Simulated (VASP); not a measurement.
Calculation: optB86b-vdW, VASP's PBE PAW potentials (set 64) (plane waves; VASP).

VASP input:

### KPOINTS
```
Automatic
0
G
  7 7 7
```

**POSCAR**
```
Sb
1
    3.9754366389    -2.1805954523    -0.0095740881
    3.9754366389     2.1805954523    -0.0095740881
    2.7879764308     0.0000000000     3.5758034655
Sb
2
Direct
  0.2344555557   0.2344555557   0.2344555557
  0.7655444443   0.7655444443   0.7655444443
```

### INCAR
```
SYSTEM=Sb
PREC=Accurate; ENCUT=520; LREAL=.False.
LASPH=.True.
EDIFF=1E-6; NELM=100; ALGO=Normal
LMAXMIX=4
ISMEAR=0; SIGMA=0.05
GGA=MK; LUSE_VDW=.True.; AGGAC=0.0
PARAM1=0.1234; PARAM2=1.0
IBRION=2; NSW=60; ISIF=3
EDIFFG=-0.01
LWAVE=.False.; LCHARG=.False.
```

POTCAR, in this order: Sb (PBE.64 set). Program: vasp_std.

Task: Predict the energy per atom (σ→0), volume per atom.

Result: 
```json
{
 "energy per atom (σ→0)": "-2.294 eV/atom",
 "volume_per_atom": "31.03 Å³/atom"
}
```

**OSZICAR**
```
...
DAV:   4    -0.458702939534E+01   -0.36486E-07   -0.80940E-07   411   0.719E-03
   3 F= -.45870294E+01 E0= -.45870294E+01  d E =-.105611E-03
       N       E                     dE             d eps       ncg     rms          rms(c)
DAV:   1    -0.458707725936E+01   -0.47901E-04   -0.29076E-03   811   0.313E-01    0.262E-02
DAV:   2    -0.458706835519E+01    0.89042E-05   -0.76725E-05   818   0.676E-02    0.162E-02
DAV:   3    -0.458705909420E+01    0.92610E-05   -0.23964E-05   905   0.280E-02    0.339E-03
DAV:   4    -0.458705911506E+01   -0.20858E-07   -0.76904E-07   437   0.717E-03
   4 F= -.45870591E+01 E0= -.45870591E+01  d E =-.297197E-04
```

The compound is Sb in the a7 structure. This run relaxes it. Symmetry was kept, so distortions that lower it aren't found. The start is the result of an earlier pass.
